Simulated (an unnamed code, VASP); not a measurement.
## TaO2 in two plane-wave programs

One calculation is typed for both programs; each brings its own data sets. How far apart do they land? Of the first pair: The structure shown is the start of the unnamed-code relaxation below; VASP solves that cell, so the two are compared at the walk's first step.

Method: plane waves, with VASP 6.6.1 beside it; PBE, in the unnamed code.

## 1. Set-up

The cell holds 9 atoms: 3 Ta and 6 O. Cell: a = 3.043 Å, b = 8.051 Å, c = 28.308 Å, α = 90.0°, β = 90.0°, γ = 79.1°. It derives from TaO2. Vacuum lies along c.

## 2. The unnamed code: relaxation, PBE

The unnamed code runs on its default PAW (the set named soft_2) files.

The two programs are compared at the cell with which this relaxation starts, whose forces are those of its first step.

input.yaml reads:

```yaml
crystal:
  lattice:
    - [3.0429277057, 0.0, 0.0]
    - [1.5214638528, 7.9057580852, 0.0]
    - [0.0, 0.0, 28.308]
  atoms:
    - { symbol: Ta, position: [0.3288589846, 0.3422820309, 0.3532816067] }
    - { symbol: Ta, position: [0.6666666425, 0.6666667151, 0.3532570299] }
    - { symbol: Ta, position: [0.0044742107, -0.0089484214, 0.3532324536] }
    - { symbol: O, position: [0.89457076, 0.21085848, 0.3890437854] }
    - { symbol: O, position: [0.2230394366, 0.5539211267, 0.3947378459] }
    - { symbol: O, position: [0.5490564997, 0.9018870006, 0.3947288707] }
    - { symbol: O, position: [0.4387627992, 0.1224744016, 0.3174702745] }
    - { symbol: O, position: [0.7842768073, 0.4314463853, 0.3117852197] }
    - { symbol: O, position: [0.1102939626, 0.7794120748, 0.3117761829] }
  periodic: [true, true, false]
kpoints:
  mp_grid: { grid: [12, 12, 1] }
hamiltonian:
  xc: pbe
scf:
  occupations: { method: methfessel_paxton, width: 0.15 }
output:
  forces: true
  stress: true
  eigenvalues: true
  write_density: true
  write_potential: true
  elf: true
  volumetric_format: npy
relax:
  adjacent_minimum: "off"
  f_tol: 0.002
  max_steps: 120
  cell: { stress_2d_tol: 0.005 }
```

Launch:

```console
> dft run input.yaml --threads 8 --pin off --max-ram 14336MiB --backend cpu --events-out ev --progress --plain --runs-dir out
```

Numbers of over 12 decimals in the logs are rounded to 6 here.

Log:

```text
Warning: the atoms were moved onto the symmetric positions of the space group found under crystal.symmetry.tolerance 1.0e-5 (fractional; no operation is sought that the atoms, as they stand in a round, miss by more than twice it, and no atom is moved by as much as it), and the run uses the moved positions. Before a round's move an operation carried an atom to 3.21e-6 Å from where it should land, the largest such dist [...]
Engine: dft, aarch64-unknown-linux-gnu
Pseudopotentials: kind: paw
Pseudopotential: Ta, paw, valence charge 13, recommended cutoff 420 eV (normal), Ta.paw
Pseudopotential: O, paw, valence charge 6, recommended cutoff 420 eV (normal), O.paw
Functional definition: PBE
  parameter kappa = 0.804
  parameter beta = 0.066725
  exchange = pbe_x(kappa = kappa, mu = beta*pi^2/3)
  correlation = pbe_c(beta = beta)
Crystal: 9 atoms, lattice volume = 680.996 Å³
Basis set: ecut = 420 eV, 13289 PW (Γ), exchange–correlation on 48×108×384 points (8 copies of the dense FFT grid, shifted against one another)
Bands: 47, of which v1, the nominal top of the filled ones, is band 38 counted from 1 (37 counted from 0)
Symmetry: 4 space group operations
Space group: C2/m (ITA 12), of the structure as read, at distance tolerance 8.8e-5 Å
k-points: 43 of 144
Non-local potential: Ta, projectors of the file, l = 0: 3, l = 1: 2, l = 2: 2, l = 3: 1
Non-local potential: O, projectors of the file, l = 0: 2, l = 1: 2, l = 2: 1
PAW form: soft (Blöchl's): semilocal exchange-correlation on the pseudo side does not see the compensation charge
PAW one-centre angular grid: Ta, 590 points (default); XC on 64 Gauss nodes
PAW one-centre angular grid: O, 110 points (default); XC on 64 Gauss nodes
Initial density: superposition of atomic densities (neutral atoms: chi_scale 0, normalization atom), corrected by the library's trained network
Initial wavefunctions: pseudopotential atomic-orbital guess
Functional: x = pbe(κ = 0.804, μ = 0.219515), c = pbe(β = 0.066725)
[...]
SCF iter   5: F=—  HF=-33207.650369 eV  |F-HF|=—  |Δ(HF+E_count)|=   1.66e-7  S|Δr|=    0.00e0  Δρ=4.39e-8  dr2=9.75e-12  ethr=1.40e-13 (applied; sched 1.00e-12)  ⟨swp⟩=3.3  Hψ=4616  notcnv=0
SCF iter   6: F=—  HF=-33207.650369 eV  |F-HF|=—  |Δ(HF+E_count)|=   1.30e-9  S|Δr|=    0.00e0  Δρ=1.63e-8  dr2=1.62e-12  ethr=1.30e-14 (applied; sched 1.00e-12)  ⟨swp⟩=3.2  Hψ=4986  notcnv=0
SCF iter   7: F=-33207.650369 eV  HF=-33207.650369 eV  |F-HF|=2.55e-10  |Δ(HF+E_count)|=  6.55e-11  S|Δr|=    0.00e0  Δρ=6.25e-9  dr2=2.28e-13  ethr=1.00e-12  ⟨swp⟩=16.7  Hψ=13646  notcnv=0
SCF 13 converged in 7 iterations: F = -33207.650369 eV  dr2 = 2.28e-13
relax step  13: F+E_penalty+E_count = -33207.65036911 eV  Δ(F+E_penalty+E_count) = -1.026e-4 eV  max|allowed force component| = 1.285e-3 eV/Å  Δτ_max = 0.0000 Å  P = -0.002 N/m  Ω = 683.643 Å³  fix = [c, alpha, beta]  reactions: c +0.000 N/m; alpha -0.000 N/m/rad  stress off target by 4.61e-3 N/m on what of the cell is left free  SCF on the basis re-selected at this cell (its energy is not comparable with the rows above)  (7 SCF iters)
basis re-selected at this cell: Δ(F+E_penalty+E_count) = -1.026e-4 eV, ΔP = +0.000 N/m vs the last step (what re-selecting the basis moved, of the pressure what is left beyond the Pulay correction that the steps carried, after the strain that the cell walked since its last selection, with what the two solves' SCF thresholds leave and, on support functions, any second-order correction that the steps lacked; it is no m [...]
WARN: The output density's exchange-correlation potential varies sharply where the density is thin. Do not read a vacuum level from v_tot or v_xc, or from such a field of the output density. On a cell that repeats whose density bears no net charge and no dipole along the vacuum's axis use v_es (v_loc + v_h of the components); under efield.dipole_correction with no amplitude use v_es + v_field, which holds any externa [...]
SCF converged after 7 iterations
Stability not checked: this state was not tested for a lower state beside it, because cold or Methfessel-Paxton smearing, or corrected tetrahedra, fill the levels in a way that the test cannot read (fill_not_monotonic; see scf.lower_state_search)
Free energy (F): -33207.650369 eV
Harris-Foulkes:  -33207.650369 eV  (|F-HF|=2.55e-10)
Internal energy: -33207.652172 eV  (E = F + TS)
E sigma→0 (E₀):  -33207.650820 eV
Entropy (-TS):   0.001803 eV (0.200 meV/atom)
Fermi energy:    -5.310083 eV
Step filling:    the computed levels leave a gap of 0.0058 eV = 0.0 smearing widths at the electron count; against every level under it full and every level over it empty, smearing changes F+E_penalty+E_count by -0.335 meV and its σ→0 estimate by -0.786 meV
--- Per-component energies (eV) ---
  E_band       = -1908.467609
  E_kinetic    = 2144.882632
  E_local      = -131093.829064  (includes V_loc(G=0)·N_el)
  E_nonlocal   = 329.720599
  E_hartree    = 64218.721704
  E_xc         = -1096.277560
  E_vxc        = -1174.464679  (∫ρ·V_xc dr)
  E_paw        = -26137.548708  (= ΣΔE_a)
  E_vpaw       = -552.235631  (= ΣTr[D̂ρ^β])
  E_aug_tail   = 0.015157  (compensation charges beyond the density's cutoff)
  E_ewald      = 58426.663069
  E_smearing   = 0.001803  (= −TS)
  E_closure    = -0.000000  (closes the sum)
  Σ components = -33207.650369   (vs F -33207.650369, Δ=0.00e0)
--- Forces (eV/Å), atoms counted from 1 ---
  atom   1  Ta     0.00000000    -0.00028741    -0.00128499
  atom   2  Ta     0.00000000     0.00000000     0.00000000
  atom   3  Ta    -0.00000000     0.00028741     0.00128499
  atom   4  O     -0.00000000     0.00007743     0.00044783
  atom   5  O     -0.00000000     0.00073958     0.00070084
  atom   6  O      0.00000000    -0.00061263    -0.00097291
  atom   7  O      0.00000000    -0.00007743    -0.00044783
  atom   8  O     -0.00000000     0.00061263     0.00097291
  atom   9  O      0.00000000    -0.00073958    -0.00070084
  max |Σ_I F_I| component: 3.23e-27 eV/Å
--- 2D stress c σ (N/m, compression-positive) ---
        0.000523       0.000000       0.000000
        0.000000      -0.004606       0.000000
        0.000000       0.000000      -0.000000
  P = ½ c Tr σ = -0.0020 N/m
--- Band table (eV; the first three rows and the last of 43) ---
  k-point 0: bands = [... 34 lower, -8.9890, -8.7962, -5.6665, -5.0762, -4.7983, -4.4274, -3.6465, -3.5993, ... 5 higher]
  k-point 1: bands = [... 34 lower, -8.9971, -8.7862, -5.6640, -5.0691, -4.8093, -4.4242, -3.7048, -3.6094, ... 5 higher]
  k-point 2: bands = [... 34 lower, -9.0197, -8.7648, -5.6573, -5.0495, -4.8374, -4.4172, -3.7736, -3.6362, ... 5 higher]
  k-point 42: bands = [... 34 lower, -9.1762, -9.1010, -6.1299, -5.7428, -4.2219, -3.9369, -3.0531, -2.9972, ... 5 higher]
--- Relaxed structure (11 steps of the walk, 11 accepted, 2 SCFs on fresh bases) ---
  F+E_penalty+E_count = -33207.65036911 eV   max|allowed force component| = 1.285e-3 eV/Å   (the final SCF, on the basis selected at the relaxed cell)
  cell:  # Å, volume = 683.6425 Å³
    - [3.074710, 9.723030656343308e-12, 0]
    - [1.537355, 7.854449, 0]
    - [0, 0, 28.308]
  atoms:
    - { symbol: Ta, position: [0.324132, 0.351736, 0.351035] }
    - { symbol: Ta, position: [0.666667, 0.666667, 0.353257] }
    - { symbol: Ta, position: [0.00920116, -0.018402, 0.355479] }
    - { symbol: O, position: [0.885952, 0.228097, 0.386012] }
    - { symbol: O, position: [0.222042, 0.555916, 0.394535] }
    - { symbol: O, position: [0.550535, 0.898929, 0.396224] }
    - { symbol: O, position: [0.447382, 0.105237, 0.320502] }
    - { symbol: O, position: [0.782798, 0.434404, 0.310290] }
    - { symbol: O, position: [0.111291, 0.777417, 0.311979] }
```

The job ended after 3.2 min (8 threads of Arm Neoverse V2, shared host).

In the SCF lines HF is the Harris–Foulkes energy and dr2 the Hartree energy of the density residual, in eV; the loop may stop once dr2 is under the threshold and the program's other checks hold. Hψ counts applications of the Hamiltonian.

## 3. VASP: single point, PBE, start cell, pair 1

The same cell, functional, mesh and smearing now go to VASP, with its own data sets.

Lines of VASP's logs that name or quote its potential files are left out.

INCAR reads:

```
SYSTEM = TaO2
PREC = Accurate
ENCUT = 520
EDIFF = 1E-06
NELM = 120
ISMEAR = 1
SIGMA = 0.15
LREAL = .FALSE.
ALGO = Normal
GGA = PE
NBANDS = 43
LASPH = .TRUE.
LORBIT = 11
LWAVE = .FALSE.
LCHARG = .FALSE.
ISIF = 2
LDIPOL = .TRUE.
IDIPOL = 3
DIPOL = 0.5 0.5 0.353
LVHAR = .TRUE.
GGA_COMPAT = .FALSE.
NELMDL = -8
KPAR = 2
```

POSCAR reads:

```
TaO2
1.0
    3.0429280000      0.0000000000      0.0000000000
    1.5214640000      7.9057580000      0.0000000000
    0.0000000000      0.0000000000     28.3080000000
Ta O
3 6
Direct
    0.3288590417      0.3422819165      0.3532816165
    0.6666666561      0.6666666877      0.3532570298
    0.0044742705      0.9910514589      0.3532324431
    0.8945706408      0.2108587183      0.3890437685
    0.2230393973      0.5539212052      0.3947378479
    0.5490565231      0.9018869537      0.3947288399
    0.4387626714      0.1224746570      0.3174702911
    0.7842767891      0.4314464216      0.3117852197
    0.1102939149      0.7794121701      0.3117762116
```

KPOINTS reads:

```
Automatic mesh
0
Gamma
12 12 1
0 0 0
```

Potentials, in the order of the species: Ta_pv and O (PBE family, release 64).

Launch:

```console
> mpirun -np 2 vasp_std
```

Log:

```text
[banner, memory and clock lines left out]
running    2 mpi-ranks, on    1 nodes
 distrk:  each k-point on    1 cores,    2 groups
 distr:  one band on    1 cores,    1 groups

 POSCAR found type information on POSCAR TaO
 POSCAR found :  2 types and       9 ions
 LDA part: xc-table for (Slater+PW92), standard interpolation
 POSCAR, INCAR and KPOINTS ok, starting setup
 FFT: planning ... GRIDC
 FFT: planning ... GRID_SOFT
 FFT: planning ... GRID
 WAVECAR not read
 entering main loop
       N       E                     dE             d eps       ncg     rms          rms(c)
DAV:   1     0.633090295844E+03    0.63309E+03   -0.31623E+04  4746   0.121E+03
DAV:   2     0.103034331025E+02   -0.62279E+03   -0.60920E+03  5367   0.294E+02
DAV:   3    -0.969805891052E+02   -0.10728E+03   -0.10661E+03  4134   0.122E+02
DAV:   4    -0.100867798242E+03   -0.38872E+01   -0.38464E+01  4684   0.245E+01
DAV:   5    -0.100963601238E+03   -0.95803E-01   -0.95212E-01  4588   0.366E+00
DAV:   6    -0.100966549903E+03   -0.29487E-02   -0.29393E-02  4652   0.675E-01
DAV:   7    -0.100966670722E+03   -0.12082E-03   -0.12071E-03  4673   0.127E-01
DAV:   8    -0.100966675509E+03   -0.47865E-05   -0.47838E-05  4537   0.260E-02    0.465E+01
DAV:   9    -0.868854696664E+02    0.14081E+02   -0.92465E+01  4084   0.497E+01    0.206E+01
DAV:  10    -0.863583981807E+02    0.52707E+00   -0.10007E+01  4188   0.167E+01    0.119E+01
DAV:  11    -0.864692286112E+02   -0.11083E+00   -0.58570E+00  4676   0.157E+01    0.323E+00
DAV:  12    -0.860653516270E+02    0.40388E+00   -0.20559E+00  4512   0.594E+00    0.577E-01
DAV:  13    -0.860671057177E+02   -0.17541E-02   -0.63732E-02  4364   0.132E+00    0.319E-01
DAV:  14    -0.860667507951E+02    0.35492E-03   -0.51375E-03  4712   0.452E-01    0.167E-01
[...]
DAV:  22    -0.860675291906E+02   -0.62698E-04   -0.14598E-06  2940   0.620E-03    0.146E-03
DAV:  23    -0.860675965667E+02   -0.67376E-04   -0.26619E-06  3357   0.455E-03    0.959E-04
DAV:  24    -0.860676314634E+02   -0.34897E-04   -0.15353E-06  3033   0.325E-03    0.730E-04
DAV:  25    -0.860676404325E+02   -0.89691E-05   -0.22328E-07  2756   0.174E-03    0.311E-04
DAV:  26    -0.860676493894E+02   -0.89569E-05   -0.29659E-07  2688   0.159E-03    0.357E-04
DAV:  27    -0.860676519119E+02   -0.25226E-05   -0.75307E-08  2472   0.921E-04    0.215E-04
DAV:  28    -0.860676538086E+02   -0.18967E-05   -0.60285E-08  2432   0.751E-04    0.100E-04
DAV:  29    -0.860676542058E+02   -0.39724E-06   -0.15725E-08  2188   0.396E-04
   1 F= -.86067654E+02 E0= -.86065355E+02  d E =-.689894E-02
```

Hardware: 2 MPI ranks of AMD EPYC 9R45 (Zen 5), shared host.

Parts of OUTCAR (step 3):

```text
ion  position               nearest neighbor table
   1  0.329  0.342  0.353-   7 2.01   5 2.04   8 2.05   8 2.05   4 2.10   4 2.10   2 2.98   2 2.98
                             3 3.17   3 3.17
   2  0.667  0.667  0.353-   5 2.12   5 2.12   9 2.12   9 2.12   6 2.20   8 2.20   3 2.98   1 2.98
                             3 2.98   1 2.98
   3  0.004  0.991  0.353-   4 2.01   9 2.04   6 2.05   6 2.05   7 2.10   7 2.10   2 2.98   2 2.98
                             1 3.17   1 3.17
   4  0.895  0.211  0.389-   3 2.01   1 2.10   1 2.10
   5  0.223  0.554  0.395-   1 2.04   2 2.12   2 2.12
   6  0.549  0.902  0.395-   3 2.05   3 2.05   2 2.20
   7  0.439  0.122  0.317-   1 2.01   3 2.10   3 2.10
   8  0.784  0.431  0.312-   1 2.05   1 2.05   2 2.20
   9  0.110  0.779  0.312-   3 2.04   2 2.12   2 2.12

  LATTYP: Found a base centered orthorhombic cell.
 ALAT       =     3.0429280000
 B/A-ratio  =     5.1961518643
 C/A-ratio  =     9.3028819611

 Subroutine GETGRP returns: Found  4 space group operations
 (whereof  2 operations were pure point group operations)

The static configuration has the point symmetry C_1h.
 The point group associated with its full space group is C_2h.

 Found     43 irreducible k-points:

   k-points           NKPTS =     43   k-points in BZ     NKDIM =     43   number of bands    NBANDS=     43

   dimension x,y,z NGX =    24 NGY =   60 NGZ =  216
   dimension x,y,z NGXF=    48 NGYF=  120 NGZF=  432

   ENCUT  =  520.0 eV  38.22 Ry    6.18 a.u.   5.66 14.97 52.63*2*pi/ulx,y,z

   NELECT =      69.0000    total number of electrons

 k-points in reciprocal lattice and weights: Automatic mesh
   0.00000000  0.00000000  0.00000000       0.007
   0.08333333  0.00000000  0.00000000       0.028
   0.16666667  0.00000000  0.00000000       0.028
   0.25000000 -0.00000000  0.00000000       0.028
   0.33333333 -0.00000000  0.00000000       0.028
   0.41666667 -0.00000000  0.00000000       0.028
   0.50000000 -0.00000000  0.00000000       0.014
   0.00000000  0.08333333  0.00000000       0.014
   0.16666667  0.08333333  0.00000000       0.014
[...]
-0.08333333  0.41666667  0.00000000       0.028
   0.00000000  0.50000000  0.00000000       0.007

 dipolmoment           0.000000      0.000000      0.000002 electrons x Angstroem

 average (electrostatic) potential at core
       1 -48.5057       2 -47.9897       3 -48.5057       4 -80.5040       5 -80.5048
       6 -80.6097       7 -80.5040       8 -80.6097       9 -80.5048

 E-fermi :  -3.6653

 k-point     1 :       0.0000    0.0000    0.0000
  band No.  band energies     occupation
    ...
     31      -7.5139      2.00000
     32      -7.4404      2.00000
     33      -7.4325      2.00000
     34      -4.1505      2.00005
     35      -3.6722      1.07734
     36      -3.2033     -0.00012
     37      -3.1972     -0.00009
     38      -2.0071     -0.00000
     39      -1.7905     -0.00000
     40      -1.7773     -0.00000
    ...

 k-point     2 :       0.0833    0.0000    0.0000
  band No.  band energies     occupation
    ...
     31      -7.6862      2.00000
     32      -7.5558      2.00000
     33      -7.4283      2.00000
     34      -3.9312      2.03103
     35      -3.6913      1.28843
     36      -3.1176     -0.00000
     37      -3.0640     -0.00000
     38      -2.2541     -0.00000
     39      -1.9026     -0.00000
     40      -1.7300     -0.00000
    ...

 k-point     3 :       0.1667    0.0000    0.0000
  band No.  band energies     occupation
    ...
     30      -7.8079      2.00000
     31      -7.7763      2.00000
     32      -7.6627      2.00000
     33      -7.3511      2.00000
     34      -3.7480      1.79380
     35      -3.4535     -0.06265
     36      -2.9588     -0.00000
     37      -2.8705     -0.00000
     38      -2.5455     -0.00000
     39      -2.0301     -0.00000
    ...

  Total        0.1542934      1.3253076     -0.5838765      0.0000000      2.8977053      0.0000000
  in kB        0.3630057      3.1180488     -1.3736850      0.0000000      6.8174258      0.0000000
  external PRESSURE =       0.7024565 kB  Pullay stress =       0.0000000 kB

  energy-cutoff  :      520.00
  volume of cell :      681.00
      direct lattice vectors                 reciprocal lattice vectors
     3.042928000  0.000000000  0.000000000     0.328630845 -0.063245042  0.000000000
     1.521464000  7.905758000  0.000000000     0.000000000  0.126490085  0.000000000
     0.000000000  0.000000000 28.308000000     0.000000000  0.000000000  0.035325703

 POSITION                                       TOTAL-FORCE (eV/Angst)
 -----------------------------------------------------------------------------------
      1.52146      2.70600     10.00070         0.000000      1.495920     -0.046093
      3.04293      5.27051     10.00000         0.000000      0.000000      0.000000
      1.52146      7.83501      9.99930        -0.000000     -1.495920      0.046093
      3.04293      1.66700     11.01305        -0.000000      1.228862      0.150067
      1.52146      4.37917     11.17424         0.000000      0.242011      0.135674
      3.04293      7.13010     11.17398        -0.000000     -0.068181     -0.447883
      1.52146      0.96825      8.98695         0.000000     -1.228862     -0.150067
      3.04293      3.41091      8.82602        -0.000000      0.068181      0.447883
      1.52146      6.16184      8.82576        -0.000000     -0.242011     -0.135674
 -----------------------------------------------------------------------------------
    total drift:                                0.000007      0.000002     -0.000028

  FREE ENERGIE OF THE ION-ELECTRON SYSTEM (eV)
  ---------------------------------------------------
  free  energy   TOTEN  =       -86.0676542058 eV

  energy  without entropy=      -86.0607552673  energy(sigma->0) =      -86.06535456

 vacuum level on the upper side and lower side of the slab         1.659         1.659

 total charge
# of ion       s       p       d       tot
------------------------------------------
    1        0.323   6.293   2.216   8.832
    2        0.278   6.221   2.288   8.788
    3        0.323   6.293   2.216   8.832
    4        1.571   3.495   0.000   5.066
    5        1.574   3.436   0.000   5.010
    6        1.575   3.436   0.000   5.012
    7        1.571   3.495   0.000   5.066
    8        1.575   3.436   0.000   5.012
    9        1.574   3.436   0.000   5.010
--------------------------------------------------
tot         10.365  39.544   6.720  56.628

[... 3 further parts left out ...]
```

The run ends at a pressure of 0.07 GPa, with forces up to 1.5 eV/Å.

## 4. Side by side

Known differences besides the potentials themselves: the unnamed code cuts the interaction across the vacuum, VASP repeats the sheet with a dipole correction (LDIPOL); the data sets hold 75 valence electrons in the unnamed code (on its default PAW (the set named soft_2) files) and 69 in VASP; the cutoff is 420 eV in the unnamed code and 520 eV in VASP. Total energies have different zeros and are not compared.

Forces (eV/Å; atoms numbered as in POSCAR):

```
atom        unnamed x, y, z           VASP x, y, z
 Ta1   0.000, 1.496, -0.072   0.000, 1.496, -0.046
 Ta2    0.000, 0.000, 0.000    0.000, 0.000, 0.000
 Ta3   0.000, -1.496, 0.072   0.000, -1.496, 0.046
  O4    0.000, 1.205, 0.088    0.000, 1.229, 0.150
  O5    0.000, 0.221, 0.071    0.000, 0.242, 0.136
  O6  0.000, -0.046, -0.517  0.000, -0.068, -0.448
  O7  0.000, -1.205, -0.088  0.000, -1.229, -0.150
  O8    0.000, 0.046, 0.517    0.000, 0.068, 0.448
  O9  0.000, -0.221, -0.071  0.000, -0.242, -0.136
```

The forces differ by 33 meV/Å r.m.s., which is 6.1 % of the r.m.s. force of 0.548 eV/Å (both taken over all components). Where the cell holds vacuum, a pressure given here is an average over it and none of the material.

(Part 1 of 2 ends here.)

[Lines on the potential files, build, host, timing and source positions are cut from VASP's logs without a mark.]

[Logs are printed without paths, hosts, clocks, repeated set-up lines and the standing remarks that a program may print on its own settings, such as how far it seeks lower states.]

[Hosts, paths, dates, database ids (printed as entryN), source tags and the programs' standing remarks are cut or masked in the printed files.]

[VASP runs that did not converge can be left out without a line of their own.]
